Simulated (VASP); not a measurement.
# MgGeAs2 (P3m1) in VASP: further runs

Runs on MgGeAs2. Level: PBE. Tasks: single point.

Everything below comes from runs of VASP 6.6.1. Logs are shortened: lines on timing, memory, paths and dates and some standing lists are left out, and cuts for length are marked.

## Step 1: The cell of the first run

The structure is trigonal, space group P3m1 (No. 156). The conventional cell has a = 4.127 Å, b = 4.127 Å, c = 6.842 Å, α = 90.00°, β = 90.00°, γ = 120.00°. Within 3.3 Å of Mg (site symmetry 3m) lie 4 As at 2.50 to 2.73 Å. Within 3.1 Å of Ge (site symmetry 3m) lie 4 As at 2.34 to 2.59 Å. As (site symmetry 3m) has 3 Ge at 2.59 Å and 1 Mg at 2.73 Å within 3.4 Å. As (site symmetry 3m) has 1 Ge at 2.34 Å and 3 Mg at 2.50 Å within 3.1 Å.

## Step 2: Single point, PBE

Contents of INCAR:

```
PREC = Accurate
ENCUT = 600
EDIFF = 1E-6
ISMEAR = 1
SIGMA = 0.5
LREAL = False
LASPH = True
NELM = 120
ALGO = Normal
ISIF = 2
LWAVE = False
LCHARG = False
GGA = PE
NBANDS = 21
GGA_COMPAT = False
```

Contents of KPOINTS:

```
Automatic mesh
0
Gamma
  6 6 4
```

Contents of POSCAR:

```
MgGeAs2
1.0
    4.1272364105      0.0000000000      0.0000000000
   -2.0636182052      3.5742915790      0.0000000000
    0.0000000000      0.0000000000      6.8422511977
Mg Ge As
1 1 2
Direct
    0.3333333333      0.6666666667     -0.0211211256
    0.6666666667      0.3333333333      0.5259127467
    0.3333333333      0.6666666667      0.3771917157
    0.6666666667      0.3333333333      0.8680166632
```

Potentials or basis: VASP PAW PBE potentials, release 64 (Mg, Ge_d, As).

Started as:

```bash
$ cat potpaw_PBE.64/Mg/POTCAR potpaw_PBE.64/Ge_d/POTCAR potpaw_PBE.64/As/POTCAR > POTCAR
$ mpirun -np 1 vasp_std > vasp.out
```

OUTCAR:

```text
PREC = Accurate
   ENCUT = 600
   EDIFF = 1E-6
   ISMEAR = 1
   LREAL = False
   LASPH = True
   NELM = 120
   ISIF = 2
   GGA = PE

 ion  position               nearest neighbor table
   1  0.333  0.667  0.979-   4 2.50   4 2.50   4 2.50   3 2.73
   2  0.667  0.333  0.526-   4 2.34   3 2.59   3 2.59   3 2.59
   3  0.333  0.667  0.377-   2 2.59   2 2.59   2 2.59   1 2.73
   4  0.667  0.333  0.868-   2 2.34   1 2.50   1 2.50   1 2.50

  LATTYP: Found a hexagonal cell.
 ALAT       =     4.1272364105
 C/A-ratio  =     1.6578287544

  Lattice vectors:

 A1 = (   4.1272364105,   0.0000000000,   0.0000000000)
 A2 = (  -2.0636182052,   3.5742915790,   0.0000000000)
 A3 = (   0.0000000000,   0.0000000000,   6.8422511977)

Analysis of symmetry for initial positions (statically):
=====================================================================
 Subroutine PRICEL returns:
 Original cell was already a primitive cell.

 Routine SETGRP: Setting up the symmetry group for a
 hexagonal supercell.

 Subroutine GETGRP returns: Found  6 space group operations
 (whereof  6 operations were pure point group operations)
 out of a pool of 24 trial point group operations.

The static configuration has the point symmetry C_3v.

Analysis of symmetry for dynamics (positions and initial velocities):
=====================================================================
 Subroutine PRICEL returns:
 Original cell was already a primitive cell.

 Routine SETGRP: Setting up the symmetry group for a
 hexagonal supercell.

 Subroutine GETGRP returns: Found  6 space group operations
 (whereof  6 operations were pure point group operations)
 out of a pool of 24 trial point group operations.

The dynamic configuration has the point symmetry C_3v.

 Subroutine INISYM returns: Found  6 space group operations
 (whereof  6 operations are pure point group operations),
 and found     1 'primitive' translations

----------------------------------------------------------------------------------------

                                     Primitive cell

  volume of cell :     100.9365

  direct lattice vectors                    reciprocal lattice vectors
     4.127236411  0.000000000  0.000000000     0.242292881  0.139887860  0.000000000
    -2.063618205  3.574291579  0.000000000     0.000000000  0.279775720  0.000000000
     0.000000000  0.000000000  6.842251198     0.000000000  0.000000000  0.146150729

  length of vectors
     4.127236411  4.127236411  6.842251198     0.279775720  0.279775720  0.146150729

  position of ions in fractional coordinates (direct lattice)
     0.333333333  0.666666667  0.978878874
     0.666666667  0.333333333  0.525912747
     0.333333333  0.666666667  0.377191716
     0.666666667  0.333333333  0.868016663

  ion indices of the primitive-cell ions
   primitive index   ion index
                 1           1
                 2           2
                 3           3
                 4           4

----------------------------------------------------------------------------------------

 KPOINTS: Automatic mesh

Automatic generation of k-mesh.
 Grid dimensions read from file:
 generate k-points for:    6    6    4

 Generating k-lattice:

  Cartesian coordinates                     Fractional coordinates (reciprocal lattice)
     0.040382147  0.023314643  0.000000000     0.166666667  0.000000000  0.000000000
     0.000000000  0.046629287  0.000000000     0.000000000  0.166666667  0.000000000
     0.000000000  0.000000000  0.036537682     0.000000000  0.000000000  0.250000000

  Length of vectors
     0.046629287  0.046629287  0.036537682

  Shift w.r.t. Gamma in fractional coordinates (k-lattice)
     0.000000000  0.000000000  0.000000000

 Subroutine IBZKPT returns following result:
 ===========================================

 Found     24 irreducible k-points:

 Following reciprocal coordinates:
            Coordinates               Weight
  0.000000  0.000000  0.000000      1.000000
  0.166667  0.000000  0.000000      6.000000
  0.333333  0.000000  0.000000      6.000000
  0.500000  0.000000  0.000000      3.000000
  0.166667  0.166667  0.000000      6.000000
  0.333333  0.166667  0.000000     12.000000
[... 16 lines left out ...]
  0.333333  0.166667  0.500000     12.000000
  0.333333  0.333333  0.500000      2.000000
   k-points           NKPTS =     24   k-points in BZ     NKDIM =     24   number of bands    NBANDS=     21
   number of dos      NEDOS =    301   number of ions     NIONS =      4
   total plane-waves  NPLWV =  72576
   dimension x,y,z NGX =    36 NGY =   36 NGZ =   56
   dimension x,y,z NGXF=    72 NGYF=   72 NGZF=  112
   ions per type =               1   1   2
   NGX,Y,Z   is equivalent  to a cutoff of  14.50, 14.50, 13.61 a.u.
   NGXF,Y,Z  is equivalent  to a cutoff of  29.00, 29.00, 27.21 a.u.
 SYSTEM =  unknown system
   PREC   = accura    normal or accurate (medium, high low for compatibility)
   ISTART =      0    job   : 0-new  1-cont  2-samecut
   ICHARG =      2    charge: 1-file 2-atom 10-const
   ISPIN  =      1    spin polarized calculation?
   LNONCOLLINEAR =      F non collinear calculations
   LSORBIT =      F    spin-orbit coupling
   LASPH  =      T    aspherical Exc in radial PAW
   ENCUT  =  600.0 eV  44.10 Ry    6.64 a.u.   8.24  8.24 13.67*2*pi/ulx,y,z
   NELM   =    120;   NELMIN=  2; NELMDL= -5     # of ELM steps
   EDIFF  = 0.1E-05   stopping-criterion for ELM
   LREAL  =      F    real-space projection
   EDIFFG = 0.1E-04   stopping-criterion for IOM
   NSW    =      0    number of steps for IOM
   IBRION =     -1    ionic relax: 0-MD 1-quasi-New 2-CG
   NFREE  =      0    steps in history (QN), initial steepest desc. (CG)
   ISIF   =      2    stress and relaxation
   ISYM   =      2    0-nonsym 1-usesym 2-fastsym
   POTIM  = 0.5000    time-step for ionic-motion
   TEBEG  =    0.0;   TEEND  =   0.0 temperature during run
   PSTRESS=    0.0 pullay stress
   NELECT =      26.0000    total number of electrons
   NUPDOWN=      -1.0000    fix difference up-down
   EMIN   =  10.00;   EMAX   =-10.00  energy-range for DOS
   EFERMI =   0.00;   METHOD = LEGACY
   ISMEAR =     1;   SIGMA  =   0.50  broadening in eV -4-tet -1-fermi 0-gaus
   EFERMI_NEDOS =   21; number of points for ismear=-14 and -15
   IALGO  =     38    algorithm
   IMIX   =      4    mixing-type and parameters
     AMIX     =   0.40;   BMIX     =  1.00
     AMIX_MAG =   1.60;   BMIX_MAG =  1.00
  volume/ion in A,a.u.               =      25.23       170.29
  Fermi-wavevector in a.u.,A,eV,Ry     =   1.041637  1.968409 14.762432  1.085008
  Thomas-Fermi vector in A             =   2.176267
   LORBIT       =      0    0 simple, 1 ext, 2 COOP (PROOUT), +10 PAW based schemes
   GGA     = PE    functional components
   LHFCALC =     F    Hartree Fock is set to
   AEXX    =    0.0000 exact exchange contribution
   IVDW    =     0    specifies the selected vdW correction
   LEPSILON=     F    determine dielectric tensor
   LRPA    =     F    only Hartree local field effects (RPA)
 non-spin polarized calculation
 Methfessel and Paxton  Order N= 1 SIGMA  =   0.50
  energy-cutoff  :      600.00
  volume of cell :      100.94
 maximum number of plane-waves:      3394
 NGX is ok and might be reduce to    36
   NGX = 17   NGY = 17   NGZ = 27

 number of electron      26.0000001 magnetization

 Free energy of the ion-electron system (eV)
  ---------------------------------------------------
  ext. energy  EPLUGINS =         0.00000000
  ---------------------------------------------------
  free energy    TOTEN  =       -15.97268123 eV

  energy without entropy =      -15.98304007  energy(sigma->0) =      -15.97613418

 E-fermi :   3.0074     XC(G=0):  -8.7957

 val. band max:        2.9477484377   @ k =   0.1667   0.0000   0.0000
 cond. band min:       3.0099627952   @ k =   0.0000   0.0000   0.2500
 fundamental gap:      0.0622143575
 Fermi energy:         3.0073827473

 k-point     1 :       0.0000    0.0000    0.0000
  band No.  band energies     occupation
      1     -22.1336      2.00000
      2     -22.1336      2.00000
      3     -22.1052      2.00000
      4     -22.0881      2.00000
      5     -22.0881      2.00000
      6      -9.7430      2.00000
[... 13 lines left out ...]
     20       9.5513     -0.00000
     21      10.1291     -0.00000

 k-point     2 :       0.1667    0.0000    0.0000
  band No.  band energies     occupation
      1     -22.1341      2.00000
      2     -22.1325      2.00000
      3     -22.1045      2.00000
      4     -22.0887      2.00000
      5     -22.0883      2.00000
      6      -9.5037      2.00000
[... 13 lines left out ...]
     20       9.3476     -0.00000
     21       9.9731     -0.00000

 k-point     3 :       0.3333    0.0000    0.0000
  band No.  band energies     occupation
      1     -22.1350      2.00000
      2     -22.1302      2.00000
      3     -22.1030      2.00000
      4     -22.0899      2.00000
      5     -22.0886      2.00000
      6      -8.8568      2.00000
[... 13 lines left out ...]
     20       9.7502     -0.00000
     21      10.6017     -0.00000
[... 457 lines left out ...]
 k-point    23 :       0.3333    0.1667    0.5000
  band No.  band energies     occupation
      1     -22.1348      2.00000
      2     -22.1298      2.00000
      3     -22.1022      2.00000
      4     -22.0902      2.00000
      5     -22.0890      2.00000
      6      -8.2529      2.00000
[... 13 lines left out ...]
     20       9.3337     -0.00000
     21      11.1649     -0.00000

 k-point    24 :       0.3333    0.3333    0.5000
  band No.  band energies     occupation
      1     -22.1341      2.00000
      2     -22.1301      2.00000
      3     -22.1020      2.00000
      4     -22.0900      2.00000
      5     -22.0896      2.00000
      6      -7.7451      2.00000
[... 13 lines left out ...]
     20       9.8219     -0.00000
     21      10.9385     -0.00000

------------------------ aborting loop because EDIFF is reached ----------------------------------------

  FORCE on cell =-STRESS in cart. coord.  units (eV):
  Direction    XX          YY          ZZ          XY          YZ          ZX
  --------------------------------------------------------------------------------------
  -------------------------------------------------------------------------------------
  Total        1.0484552      1.0484552      1.5680532      0.0000000      0.0000000      0.0000000
  in kB       16.6422535     16.6422535     24.8898932      0.0000000      0.0000000      0.0000000
  external PRESSURE =      19.3914667 kB  Pullay stress =       0.0000000 kB

 VOLUME and BASIS-vectors are now :
 -----------------------------------------------------------------------------
  energy-cutoff  :      600.00
  volume of cell :      100.94
      direct lattice vectors                 reciprocal lattice vectors
     4.127236411  0.000000000  0.000000000     0.242292881  0.139887860  0.000000000
    -2.063618205  3.574291579  0.000000000     0.000000000  0.279775720  0.000000000
     0.000000000  0.000000000  6.842251198     0.000000000  0.000000000  0.146150729

 POSITION                                       TOTAL-FORCE (eV/Angst)
 -----------------------------------------------------------------------------------
     -0.00000      2.38286      6.69774        -0.000000      0.000000      0.123047
      2.06362      1.19143      3.59843         0.000000     -0.000000     -0.288919
     -0.00000      2.38286      2.58084        -0.000000      0.000000     -0.112704
      2.06362      1.19143      5.93919         0.000000     -0.000000      0.278576
 -----------------------------------------------------------------------------------
    total drift:                               -0.000000     -0.000000      0.000800

  FREE ENERGIE OF THE ION-ELECTRON SYSTEM (eV)
  ---------------------------------------------------
  free  energy   TOTEN  =       -15.9726812336 eV

  energy  without entropy=      -15.9830400745  energy(sigma->0) =      -15.97613418
```

Run time: 79 s. Hardware: 1 thread of Intel Xeon 8481C, shared host; peak memory 0.29 GiB.

Results:

```
Free energy            : -15.9727 eV
Pressure               : 1.9 GPa
Largest force          : 0.289 eV/Å
Band gap on the k mesh : zero (bands 13 and 14 overlap by 0.17 eV)
```

Forces in eV/Å, atoms in the order of the input:
```
Mg   0.000  0.000  0.123
Ge   0.000  0.000 -0.289
As   0.000  0.000 -0.113
As   0.000  0.000  0.279
```

Caveat: semilocal functionals underestimate gaps, and a narrow one can read as zero.

## Step 3: Single point, PBE

Contents of INCAR:

```
ALGO = Normal
EDIFF = 1E-6
ENCUT = 600
GGA = PE
GGA_COMPAT = False
ISIF = 2
ISMEAR = -1
LASPH = True
LCHARG = False
LREAL = False
LWAVE = False
NBANDS = 21
NELM = 120
PREC = Accurate
SIGMA = 0.02
```

Contents of KPOINTS:

```
k-points
0
Gamma
  6 6 4
```

POSCAR is that of step 2.

Potentials or basis: VASP PAW PBE potentials, release 64 (Mg, Ge_d, As).

Started as:

```bash
$ cat potpaw_PBE.64/Mg/POTCAR potpaw_PBE.64/Ge_d/POTCAR potpaw_PBE.64/As/POTCAR > POTCAR
$ mpirun -np 1 vasp_std > vasp.out
```

Run time: 59 s. Hardware: 1 thread of Intel Xeon 8481C, shared host; peak memory 0.29 GiB.

The run converged. Its results:

```yaml
Free_energy: -15.9743 eV
Pressure: 2.0 GPa
Largest_force: 0.274 eV/Å
Band_gap_on_the_k_mesh: zero (bands 13 and 14 overlap by 0.17 eV)
```

Forces in eV/Å, atoms in the order of the input:
```
Mg   0.000  0.000  0.066
Ge   0.000  0.000 -0.204
As   0.000  0.000 -0.136
As   0.000  0.000  0.274
```

Stress tensor (GPa, compression positive):
```
1.78 0.00 0.00
0.00 1.78 0.00
0.00 0.00 2.30
```

Levels at points of the mesh, in eV from the Fermi level:
```
           k point  band 9  band 10  band 11  band 12  band 13  band 14  band 15  band 16  band 17  band 18
(0.00, 0.00, 0.00)   -1.85    -1.85    -1.49    -0.77     0.10     0.10     2.51     2.51     2.63     4.23
(0.50, 0.00, 0.00)   -4.07    -3.31    -3.08    -2.46    -0.53     0.36     3.03     3.59     3.68     4.99
(0.00, 0.00, 0.50)   -3.05    -1.78    -1.78    -0.51    -0.07    -0.07     2.58     2.58     3.55     4.80
(0.50, 0.00, 0.50)   -4.21    -3.00    -2.88    -1.67    -0.83     0.15     1.55     3.33     3.94     4.67
```

Caveat: semilocal functionals underestimate gaps, and a narrow one can read as zero.

## Step 4: Single point, PBE

Contents of INCAR:

```
SYSTEM = MgGeAs2
ALGO = Normal
EDIFF = 1E-6
ENCUT = 600
GGA = PE
GGA_COMPAT = .FALSE.
ISIF = 2
ISMEAR = 1
LASPH = .TRUE.
LCHARG = .FALSE.
LREAL = .FALSE.
LWAVE = .FALSE.
NBANDS = 21
NELM = 120
PREC = Accurate
SIGMA = 0.05
```

Contents of KPOINTS:

```
k-points
0
G
  6 6 4
  0 0 0
```

POSCAR is that of step 3.

Started as:

```bash
$ cat potpaw_PBE.64/Mg/POTCAR potpaw_PBE.64/Ge_d/POTCAR potpaw_PBE.64/As/POTCAR > POTCAR
$ mpirun -np 1 vasp_std > vasp.out
```

It took 50 s on 1 thread of Intel Xeon (Emerald Rapids), shared host; peak memory 0.29 GiB.

The run converged. Its results:

- Free energy: -15.9732 eV
- Pressure: 2.0 GPa
- Largest force: 0.273 eV/Å
- Band gap on the k mesh: zero (bands 13 and 14 overlap by 0.17 eV)

Forces in eV/Å, atoms in the order of the input:
```
Mg   0.000  0.000  0.059
Ge   0.000  0.000 -0.194
As   0.000  0.000 -0.138
As   0.000  0.000  0.273
```

Stress tensor (GPa, compression positive):
```
1.78 0.00 0.00
0.00 1.78 0.00
0.00 0.00 2.29
```

Levels at points of the mesh, in eV from the Fermi level:
```
           k point  band 11  band 12  band 13  band 14  band 15  band 16
(0.00, 0.00, 0.00)    -1.49    -0.77     0.10     0.10     2.50     2.50
(0.50, 0.00, 0.00)    -3.08    -2.47    -0.53     0.36     3.03     3.60
(0.00, 0.00, 0.50)    -1.79    -0.52    -0.06    -0.06     2.57     2.57
(0.50, 0.00, 0.50)    -2.88    -1.67    -0.83     0.15     1.54     3.33
```

Caveat: semilocal functionals underestimate gaps, and a narrow one can read as zero.

## Step 5: Overview

| smearing | gap on the mesh (eV) | pressure (GPa) | largest force (eV/Å) |
| --- | --- | --- | --- |
| methfessel-paxton 0.5 eV | none | 1.9 | 0.29 |
| fermi-dirac 0.02 eV | none | 2.0 | 0.27 |
| methfessel-paxton 0.05 eV | none | 2.0 | 0.27 |

Alike in all rows: task single point; level PBE; potentials or basis VASP PAW PBE potentials, release 64 (Mg, Ge_d, As); no spin polarisation; cell as given; k mesh 6 × 6 × 4; cutoff (eV) 600.

Caveats: semilocal functionals underestimate gaps, and a narrow one can read as zero.

Total energies depend on the potentials used, so only differences within one code and one set of settings carry meaning.

The gap in the log of VASP goes by the Fermi energy; the results here count the filled bands.